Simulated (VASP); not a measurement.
Calculation: PBE GGA, VASP's PBE PAW potentials (set 64) (plane waves; VASP). Each cell was relaxed at this level, without spin-orbit coupling.

Q: Which of these comes out without a gap?
A. WSe2, P6_3/mmc (194)
B. SrTe, Fm-3m (225)
C. Ir, Fm-3m (225)
D. SiC, F-43m (216)

A: C, Ir, Fm-3m (225). The others have gaps of 1.37 eV (SiC, F-43m (216)), 1.43 eV (WSe2, P6_3/mmc (194)), 1.77 eV (SrTe, Fm-3m (225)).
